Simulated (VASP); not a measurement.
# CuRhS2 (R-3m) in VASP: single point with PBEsol

Aim: the single point of CuRhS2 with PBEsol.

Program: VASP 6.6.1. These are calculated values, not measurements. Logs are shortened: lines on timing, memory, paths and dates and some standing lists are left out, and cuts for length are marked.

### 1 The structure

It takes space group R-3m (No. 166, trigonal). Conventional cell: a = 3.620 Å, b = 3.620 Å, c = 17.736 Å, α = 90.00°, β = 90.00°, γ = 120.00°. Around Cu (site symmetry -3m) lie 6 S at 2.56 Å. Around Rh (site symmetry -3m) lie 6 S at 2.56 Å. S (site symmetry 3m) has 3 Cu at 2.56 Å and 3 Rh at 2.56 Å as nearest neighbours.

The cell was built by a generator and needn't be a form met in nature.

### 2 Single point, PBEsol

INCAR reads:

```
PREC = Accurate ; ENCUT = 520
EDIFF = 1E-6 ; ISMEAR = 0
SIGMA = 0.1 ; LREAL = F
LASPH = T ; NELM = 100
ALGO = Normal ; ISIF = 2
LWAVE = F ; LCHARG = F
GGA = PS ; NBANDS = 27
```

KPOINTS reads:

```
regular mesh
0
Gamma
  6 6 6
```

POSCAR reads:

```
CuRhS2
1.0
    1.8101930000      1.0451160000      5.9120670000
   -1.8101930000      1.0451160000      5.9120670000
    0.0000000000     -2.0902310000      5.9120670000
Cu Rh S
1 1 2
Direct
    1.0000000000      0.0000000000      0.0000000000
    0.5000000000      0.5000000000      0.5000000000
    0.2500000000      0.2500000000      0.2500000000
    0.7500000000      0.7500000000      0.7500000000
```

Potentials or basis: VASP PAW PBE potentials, release 64 (Cu, Rh_pv, S).

Run with:

```sh
$ cat potpaw_PBE.64/Cu/POTCAR potpaw_PBE.64/Rh_pv/POTCAR potpaw_PBE.64/S/POTCAR > POTCAR
$ mpirun -np 1 vasp_std > vasp.out
```

OUTCAR:

```text
PREC = Accurate
   ENCUT = 520
   EDIFF = 1E-6
   ISMEAR = 0
   LREAL = F
   LASPH = T
   NELM = 100
   ISIF = 2
   GGA = PS

 ion  position               nearest neighbor table
   1  0.000  0.000  0.000-   4 2.56   4 2.56   3 2.56   3 2.56   4 2.56   3 2.56
   2  0.500  0.500  0.500-   3 2.56   3 2.56   4 2.56   4 2.56   3 2.56   4 2.56
   3  0.250  0.250  0.250-   1 2.56   1 2.56   2 2.56   2 2.56   1 2.56   2 2.56
   4  0.750  0.750  0.750-   2 2.56   2 2.56   1 2.56   1 2.56   2 2.56   1 2.56

  LATTYP: Found a trigonal (rhomboedric) cell.
 ALAT       =     6.2706939300
 COS(alpha) =     0.8333333485

  Lattice vectors:

 A1 = (   1.8101930000,   1.0451160000,   5.9120670000)
 A2 = (  -1.8101930000,   1.0451160000,   5.9120670000)
 A3 = (   0.0000000000,  -2.0902310000,   5.9120670000)

Analysis of symmetry for initial positions (statically):
=====================================================================
 Subroutine PRICEL returns:
 Original cell was already a primitive cell.

 Routine SETGRP: Setting up the symmetry group for a
 trigonal (rhombohedral) supercell.

 Subroutine GETGRP returns: Found 12 space group operations
 (whereof 12 operations were pure point group operations)
 out of a pool of 12 trial point group operations.

The static configuration has the point symmetry D_3d.

Analysis of symmetry for dynamics (positions and initial velocities):
=====================================================================
 Subroutine PRICEL returns:
 Original cell was already a primitive cell.

 Routine SETGRP: Setting up the symmetry group for a
 trigonal (rhombohedral) supercell.

 Subroutine GETGRP returns: Found 12 space group operations
 (whereof 12 operations were pure point group operations)
 out of a pool of 12 trial point group operations.

The dynamic configuration has the point symmetry D_3d.

 Subroutine INISYM returns: Found 12 space group operations
 (whereof 12 operations are pure point group operations),
 and found     1 'primitive' translations

----------------------------------------------------------------------------------------

                                     Primitive cell

  volume of cell :      67.1089

  direct lattice vectors                    reciprocal lattice vectors
     1.810193000  1.045116000  5.912067000     0.276213641  0.159471982  0.056381851
    -1.810193000  1.045116000  5.912067000    -0.276213641  0.159471982  0.056381851
     0.000000000 -2.090231000  5.912067000     0.000000000 -0.318943964  0.056381878

  length of vectors
     6.270693930  6.270693930  6.270693889     0.323889181  0.323889181  0.323889129

  position of ions in fractional coordinates (direct lattice)
     0.000000000  0.000000000  0.000000000
     0.500000000  0.500000000  0.500000000
     0.250000000  0.250000000  0.250000000
     0.750000000  0.750000000  0.750000000

  ion indices of the primitive-cell ions
   primitive index   ion index
                 1           1
                 2           2
                 3           3
                 4           4

----------------------------------------------------------------------------------------

 KPOINTS: regular mesh

Automatic generation of k-mesh.
 Grid dimensions read from file:
 generate k-points for:    6    6    6

 Generating k-lattice:

  Cartesian coordinates                     Fractional coordinates (reciprocal lattice)
     0.046035607  0.026578664  0.009396975     0.166666667 -0.000000000  0.000000000
    -0.046035607  0.026578664  0.009396975    -0.000000000  0.166666667  0.000000000
     0.000000000 -0.053157327  0.009396980     0.000000000  0.000000000  0.166666667

  Length of vectors
     0.053981530  0.053981530  0.053981522

  Shift w.r.t. Gamma in fractional coordinates (k-lattice)
     0.000000000  0.000000000  0.000000000

 Subroutine IBZKPT returns following result:
 ===========================================

 Found     32 irreducible k-points:

 Following reciprocal coordinates:
            Coordinates               Weight
  0.000000  0.000000  0.000000      1.000000
  0.166667  0.000000  0.000000      6.000000
  0.333333  0.000000  0.000000      6.000000
  0.500000  0.000000  0.000000      3.000000
  0.166667  0.166667  0.000000      6.000000
  0.333333  0.166667  0.000000     12.000000
[... 16 lines left out ...]
  0.500000  0.500000  0.166667      6.000000
 -0.333333  0.500000  0.166667     12.000000
 [... further k-points ...]
   k-points           NKPTS =     32   k-points in BZ     NKDIM =     32   number of bands    NBANDS=     27
   number of dos      NEDOS =    301   number of ions     NIONS =      4
   total plane-waves  NPLWV = 110592
   dimension x,y,z NGX =    48 NGY =   48 NGZ =   48
   dimension x,y,z NGXF=    96 NGYF=   96 NGZF=   96
   ions per type =               1   1   2
   NGX,Y,Z   is equivalent  to a cutoff of  12.73, 12.73, 12.73 a.u.
   NGXF,Y,Z  is equivalent  to a cutoff of  25.45, 25.45, 25.45 a.u.
 SYSTEM =  unknown system
   PREC   = accura    normal or accurate (medium, high low for compatibility)
   ISTART =      0    job   : 0-new  1-cont  2-samecut
   ICHARG =      2    charge: 1-file 2-atom 10-const
   ISPIN  =      1    spin polarized calculation?
   LNONCOLLINEAR =      F non collinear calculations
   LSORBIT =      F    spin-orbit coupling
   LASPH  =      T    aspherical Exc in radial PAW
   ENCUT  =  520.0 eV  38.22 Ry    6.18 a.u.  11.66 11.66 11.66*2*pi/ulx,y,z
   NELM   =    100;   NELMIN=  2; NELMDL= -5     # of ELM steps
   EDIFF  = 0.1E-05   stopping-criterion for ELM
   LREAL  =      F    real-space projection
   EDIFFG = 0.1E-04   stopping-criterion for IOM
   NSW    =      0    number of steps for IOM
   IBRION =     -1    ionic relax: 0-MD 1-quasi-New 2-CG
   NFREE  =      0    steps in history (QN), initial steepest desc. (CG)
   ISIF   =      2    stress and relaxation
   ISYM   =      2    0-nonsym 1-usesym 2-fastsym
   POTIM  = 0.5000    time-step for ionic-motion
   TEBEG  =    0.0;   TEEND  =   0.0 temperature during run
   PSTRESS=    0.0 pullay stress
   NELECT =      38.0000    total number of electrons
   NUPDOWN=      -1.0000    fix difference up-down
   EMIN   =  10.00;   EMAX   =-10.00  energy-range for DOS
   EFERMI =   0.00;   METHOD = LEGACY
   ISMEAR =     0;   SIGMA  =   0.10  broadening in eV -4-tet -1-fermi 0-gaus
   EFERMI_NEDOS =   21; number of points for ismear=-14 and -15
   IALGO  =     38    algorithm
   IMIX   =      4    mixing-type and parameters
     AMIX     =   0.40;   BMIX     =  1.00
     AMIX_MAG =   1.60;   BMIX_MAG =  1.00
  volume/ion in A,a.u.               =      16.78       113.22
  Fermi-wavevector in a.u.,A,eV,Ry     =   1.354387  2.559420 24.958036  1.834364
  Thomas-Fermi vector in A             =   2.481563
   LORBIT       =      0    0 simple, 1 ext, 2 COOP (PROOUT), +10 PAW based schemes
   GGA     = PS    functional components
   LHFCALC =     F    Hartree Fock is set to
   AEXX    =    0.0000 exact exchange contribution
   IVDW    =     0    specifies the selected vdW correction
   LEPSILON=     F    determine dielectric tensor
   LRPA    =     F    only Hartree local field effects (RPA)
 non-spin polarized calculation
 Gauss-broadening in eV      SIGMA  =   0.10
  energy-cutoff  :      520.00
  volume of cell :       67.11
 maximum number of plane-waves:      1820
 NGX is ok and might be reduce to    48
   NGX = 23   NGY = 23   NGZ = 23

 number of electron      38.0000008 magnetization

 Free energy of the ion-electron system (eV)
  ---------------------------------------------------
  ext. energy  EPLUGINS =         0.00000000
  ---------------------------------------------------
  free energy    TOTEN  =       -21.51373338 eV

  energy without entropy =      -21.50657627  energy(sigma->0) =      -21.51015482

 E-fermi :   6.2518     XC(G=0): -11.3401

 val. band max:        6.2119273929   @ k =   0.5000   0.3333   0.1667
 cond. band min:       6.2877629497   @ k =   0.5000   0.5000   0.5000
 fundamental gap:      0.0758355568
 Fermi energy:         6.2517975390

 k-point     1 :       0.0000    0.0000    0.0000
  band No.  band energies     occupation
      1     -39.5697      2.00000
      2     -39.5239      2.00000
      3     -39.5239      2.00000
      4      -7.7394      2.00000
      5      -6.2909      2.00000
      6      -0.0720      2.00000
[... 19 lines left out ...]
     26      16.0831      0.00000
     27      16.7049      0.00000

 k-point     2 :       0.1667    0.0000    0.0000
  band No.  band energies     occupation
      1     -39.5690      2.00000
      2     -39.5292      2.00000
      3     -39.5253      2.00000
      4      -7.4738      2.00000
      5      -6.2517      2.00000
      6       0.3105      2.00000
[... 19 lines left out ...]
     26      15.1517      0.00000
     27      15.8332      0.00000

 k-point     3 :       0.3333    0.0000    0.0000
  band No.  band energies     occupation
      1     -39.5675      2.00000
      2     -39.5397      2.00000
      3     -39.5280      2.00000
      4      -6.8407      2.00000
      5      -6.1675      2.00000
      6       0.9443      2.00000
[... 19 lines left out ...]
     26      15.0571      0.00000
     27      15.4016      0.00000

 k-point     4 :       0.5000    0.0000    0.0000
  band No.  band energies     occupation
      1     -39.5667      2.00000
      2     -39.5449      2.00000
      3     -39.5293      2.00000
      4      -6.3963      2.00000
      5      -6.1799      2.00000
      6       0.7452      2.00000
[... 19 lines left out ...]
     26      15.2680      0.00000
     27      15.6369      0.00000
[... 516 lines left out ...]
      4      -6.4165      2.00000
      5      -6.1662      2.00000
      6       0.5583      2.00000
[... 19 lines left out ...]
     26      14.1463      0.00000
     27      15.4318      0.00000

 k-point    23 :       0.5000    0.5000    0.1667
  band No.  band energies     occupation
      1     -39.5675      2.00000
      2     -39.5397      2.00000
      3     -39.5280      2.00000
      4      -6.5974      2.00000
      5      -6.4381      2.00000
      6       0.6231      2.00000
[... 19 lines left out ...]
     26      13.9170      0.00000
     27      15.4805      0.00000

 k-point    24 :      -0.3333    0.5000    0.1667
  band No.  band energies     occupation
      1     -39.5667      2.00000
      2     -39.5423      2.00000
      3     -39.5319      2.00000
      4      -6.3317      2.00000
      5      -6.2423      2.00000
      6       0.3856      2.00000
[... 19 lines left out ...]
     26      14.5309      0.00000
     27      15.9556      0.00000

 [... further k-points ...]
[... 5 lines left out ...]
  --------------------------------------------------------------------------------------
  -------------------------------------------------------------------------------------
  Total       -7.2393285     -7.2393320     -7.3516351      0.0000000     -0.0000004     -0.0000000
  in kB     -172.8339396   -172.8340225   -175.5151816      0.0000000     -0.0000099     -0.0000000
  external PRESSURE =    -173.7277146 kB  Pullay stress =       0.0000000 kB

 VOLUME and BASIS-vectors are now :
 -----------------------------------------------------------------------------
  energy-cutoff  :      520.00
  volume of cell :       67.11
      direct lattice vectors                 reciprocal lattice vectors
     1.810193000  1.045116000  5.912067000     0.276213641  0.159471982  0.056381851
    -1.810193000  1.045116000  5.912067000    -0.276213641  0.159471982  0.056381851
     0.000000000 -2.090231000  5.912067000     0.000000000 -0.318943964  0.056381878

 POSITION                                       TOTAL-FORCE (eV/Angst)
 -----------------------------------------------------------------------------------
      0.00000      0.00000      0.00000        -0.000000      0.000000      0.000000
      0.00000      0.00000      8.86810         0.000000      0.000000      0.000000
      0.00000      0.00000      4.43405        -0.000000     -0.000000     -1.132745
      0.00000      0.00000     13.30215        -0.000000      0.000000      1.132745
 -----------------------------------------------------------------------------------
    total drift:                                0.000000      0.000000     -0.000000

  FREE ENERGIE OF THE ION-ELECTRON SYSTEM (eV)
  ---------------------------------------------------
  free  energy   TOTEN  =       -21.5137333766 eV

  energy  without entropy=      -21.5065762683  energy(sigma->0) =      -21.51015482
```

Run time: 3.3 min. Hardware: 1 thread of Intel Xeon Platinum 8488C (Sapphire Rapids), shared host; peak memory 0.35 GiB.

What came out:

```
Free energy            : -21.5137 eV
Pressure               : -17.4 GPa
Largest force          : 1.133 eV/Å
Band gap on the k mesh : none (metal or under the smearing width)
```

Forces in eV/Å, atoms in the order of the input:
```
Cu   0.000  0.000  0.000
Rh   0.000  0.000  0.000
S    0.000  0.000 -1.133
S    0.000  0.000  1.133
```

Caveat: so large a pressure means that the cell lies far from this level's equilibrium, or that cutoff or potentials fall short; the potentials were made for another functional, which shifts forces and pressure; the run has no spin polarisation. With open d or f shells a metallic result of PBEsol can be an artefact of self-interaction; +U or a hybrid may open a gap.
